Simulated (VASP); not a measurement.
OSZICAR of a VASP run on Sr (fcc):

OSZICAR:
```
       N       E                     dE             d eps       ncg     rms          rms(c)
DAV:   1     0.353301108621E+02    0.35330E+02   -0.56333E+03  1512   0.104E+03
DAV:   2    -0.664524719142E-01   -0.35397E+02   -0.34870E+02  1786   0.182E+02
DAV:   3    -0.994433379749E+00   -0.92798E+00   -0.89355E+00  2054   0.247E+01
DAV:   4    -0.101341056689E+01   -0.18977E-01   -0.18962E-01  1967   0.300E+00
DAV:   5    -0.101386257013E+01   -0.45200E-03   -0.45192E-03  2050   0.318E-01    0.172E+01
DAV:   6    -0.972851706993E+00    0.41011E-01   -0.35891E-02  2271   0.128E+00    0.102E+01
DAV:   7    -0.957962155048E+00    0.14890E-01   -0.55727E-02  2258   0.145E+00    0.521E-01
DAV:   8    -0.957985370505E+00   -0.23215E-04   -0.25479E-03  1645   0.477E-01    0.102E-01
DAV:   9    -0.957982844973E+00    0.25255E-05   -0.66062E-05  1985   0.873E-02    0.444E-02
DAV:  10    -0.957981881983E+00    0.96299E-06   -0.45067E-06  1902   0.271E-02
   1 F= 0.23357281E+01 E0= 0.23357833E+01  d E =0.233573E+01
       N       E                     dE             d eps       ncg     rms          rms(c)
DAV:   1    -0.934647990667E+00    0.23335E-01   -0.16563E-01  2004   0.352E+00    0.792E-01
DAV:   2    -0.928538949716E+00    0.61090E-02   -0.11856E-02  2010   0.958E-01    0.220E-01
DAV:   3    -0.927351419975E+00    0.11875E-02   -0.62744E-03  2112   0.547E-01    0.165E-01
DAV:   4    -0.927567516180E+00   -0.21610E-03   -0.17124E-04  2388   0.927E-02    0.731E-02
DAV:   5    -0.927684747901E+00   -0.11723E-03   -0.33259E-04  2264   0.117E-01    0.204E-02
DAV:   6    -0.927683571370E+00    0.11765E-05   -0.16403E-06  1437   0.179E-02    0.894E-03
DAV:   7    -0.927683412246E+00    0.15912E-06   -0.31241E-06  1482   0.798E-03
   2 F= 0.23354996E+01 E0= 0.23355720E+01  d E =-.228466E-03
```

Question: Which electronic solver shows in the log?

Answer: It is blocked Davidson (ALGO = Normal, or the opening steps of other solvers). The INCAR had ALGO = Normal.

Question: Can the final energy be trusted as converged?

Answer: The run converged. It stopped with EDIFF = 1E-6, NELM = 100, NSW = 40 and EDIFFG = -0.02 after 2 ionic steps (LDA (Ceperley-Alder, Perdew-Zunger), plane waves, VASP's LDA PAW potentials (set 64)).

The compound is Sr in the fcc structure. This run relaxes it under an external pressure of 20 GPa. Symmetry was kept, so distortions that lower it aren't found.
